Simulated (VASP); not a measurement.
These are PBE GGA, VASP's PBE PAW potentials (set 64) (plane waves; VASP 6.6.1) values and carry that method's errors.

The input files of a VASP run:

**KPOINTS**
```
Automatic
0
Gamma
 6 6 6
```

### POSCAR
```
BaTiO3
1
    3.8519646523     0.0000000000     0.0000000000
    0.0000000000     3.8519646523    -0.0000000000
    0.0000000000     0.0000000000     3.8514307063
Ba Ti O
1 1 3
Direct
  0.0000000000   0.0000000000   0.9929372373
  0.5000000000   0.5000000000   0.4935992489
  0.5000000000   0.5000000000   0.9925114160
  0.0000000000   0.5000000000   0.4924760489
  0.5000000000   1.0000000000   0.4924760489
```

INCAR:
```
! general
SYSTEM   =  BaTiO3
PREC     =  Accurate
ENCUT    =  620
LREAL    =  .False.
LASPH    =  .True.

! electronic loop
EDIFF    =  1E-6
NELM     =  100
ALGO     =  Normal
LMAXMIX  =  4

! smearing
ISMEAR   =  0
SIGMA    =  0.05

! functional
GGA      =  PE

! ions
IBRION   =  2
NSW      =  40
ISIF     =  3
EDIFFG   =  -0.02
PSTRESS  =  300

! output
LWAVE    =  .False.
LCHARG   =  .False.
```

POTCAR, in this order: Ba_sv Ti_sv O (PBE.64 set). Program: vasp_std.

What VASP printed:

**OSZICAR**
```
       N       E                     dE             d eps       ncg     rms          rms(c)
DAV:   1     0.506316269308E+03    0.50632E+03   -0.24105E+04  1920   0.210E+03
DAV:   2     0.104616297389E+02   -0.49585E+03   -0.48697E+03  2264   0.543E+02
DAV:   3    -0.471512103660E+02   -0.57613E+02   -0.55522E+02  2840   0.163E+02
DAV:   4    -0.497481893201E+02   -0.25970E+01   -0.25958E+01  2720   0.325E+01
DAV:   5    -0.498269927057E+02   -0.78803E-01   -0.78800E-01  2720   0.467E+00    0.270E+01
DAV:   6    -0.391702169178E+02    0.10657E+02   -0.67238E+01  2760   0.834E+01    0.109E+01
DAV:   7    -0.393166534517E+02   -0.14644E+00   -0.84079E+00  2336   0.223E+01    0.751E+00
DAV:   8    -0.392957807869E+02    0.20873E-01   -0.12355E+00  2568   0.115E+01    0.211E+00
DAV:   9    -0.392822399988E+02    0.13541E-01   -0.24632E-01  2472   0.467E+00    0.845E-01
DAV:  10    -0.392859025658E+02   -0.36626E-02   -0.12009E-01  2352   0.241E+00    0.842E-01
DAV:  11    -0.392776805421E+02    0.82220E-02   -0.61982E-02  2760   0.197E+00    0.164E-01
DAV:  12    -0.392775202328E+02    0.16031E-03   -0.21220E-03  2248   0.466E-01    0.625E-02
DAV:  13    -0.392775442654E+02   -0.24033E-04   -0.13463E-03  2784   0.305E-01    0.659E-02
DAV:  14    -0.392774952027E+02    0.49063E-04   -0.25201E-04  2704   0.133E-01    0.102E-02
DAV:  15    -0.392774949273E+02    0.27538E-06   -0.13156E-05  2288   0.235E-02    0.556E-03
DAV:  16    -0.392774946106E+02    0.31670E-06   -0.28740E-06  1840   0.144E-02
   1 F= -.28577160E+02 E0= -.28577160E+02  d E =-.285772E+02
```

File OUTCAR:
```
------------------------ aborting loop because EDIFF is reached ----------------------------------------
  FORCE on cell =-STRESS in cart. coord.  units (eV):
  Direction    XX          YY          ZZ          XY          YZ          ZX
  --------------------------------------------------------------------------------------
  Total       10.7637796     10.7637796     10.7826762      0.0000000      0.0000000      0.0000000
  in kB      301.7787848    301.7787848    302.3085774      0.0000000      0.0000000      0.0000000
  external PRESSURE =       1.9553823 kB  Pullay stress =     300.0000000 kB
  volume of cell :       57.15
      direct lattice vectors                 reciprocal lattice vectors
     3.851964652  0.000000000  0.000000000     0.259607782  0.000000000  0.000000000
     0.000000000  3.851964652  0.000000000     0.000000000  0.259607782  0.000000000
     0.000000000  0.000000000  3.851430706     0.000000000  0.000000000  0.259643773
 POSITION                                       TOTAL-FORCE (eV/Angst)
 -----------------------------------------------------------------------------------
      0.00000      0.00000      3.82423        -0.000000      0.000000      0.001344
      1.92598      1.92598      1.90106        -0.000000     -0.000000     -0.012082
      1.92598      1.92598      3.82259        -0.000000      0.000000      0.007519
      0.00000      1.92598      1.89674         0.000000      0.000000      0.001610
      1.92598      0.00000      1.89674        -0.000000      0.000000      0.001610
 -----------------------------------------------------------------------------------
    total drift:                                0.000000     -0.000000      0.000153
  FREE ENERGIE OF THE ION-ELECTRON SYSTEM (eV)
  ---------------------------------------------------
  free  energy   TOTEN  =       -39.2774946106 eV

  energy  without entropy=      -39.2774946106  energy(sigma->0) =      -39.27749461
  enthalpy is  TOTEN    =       -28.5771602842 eV   P V=       10.7003343265

 reached required accuracy - stopping structural energy minimisation
```
(Selected blocks of OUTCAR.)

The compound is BaTiO3, started from the tetragonal perovskite structure. It was relaxed first under an external pressure of 30 GPa, at which the tetragonal distortion has all but vanished: the cell is cubic to within the relaxation's tolerance.
